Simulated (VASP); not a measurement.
Consider the following.

```xyz
2
Lattice="0.0000 3.3262 3.3262 3.3262 0.0000 3.3262 3.3262 3.3262 0.0000" Properties=species:S:1:pos:R:3 pbc="T T T"
Sn     0.0000     0.0000     0.0000
Sn     1.6631     1.6631     1.6631
```

The numbers are results of PBE GGA, VASP's PBE PAW potentials (set 64) (plane waves; VASP), not measurements. Run with 400 eV cut-off, 9×9×9 Γ-centred mesh, first-order Methfessel-Paxton smearing of 0.10 eV, potentials Sn_d.

Unless said otherwise, spin-orbit coupling is left out, though it shifts the bands of the heavy elements here.

Q: What does the run give for the energy per atom (σ→0), band gap (on the k-mesh) with the smallest direct gap where there is one?

A: 
The band gap (on the k-mesh) is none (metal, semimetal or under 0.01 eV). The energy per atom (σ→0) is -3844 meV/atom.

Only differences to runs with the same potentials and settings are physical.

The compound is Sn in the diamond structure, grey tin, stable below 13 °C. It was relaxed first, which changed the volume by +8 %. The start is the result of an earlier pass.
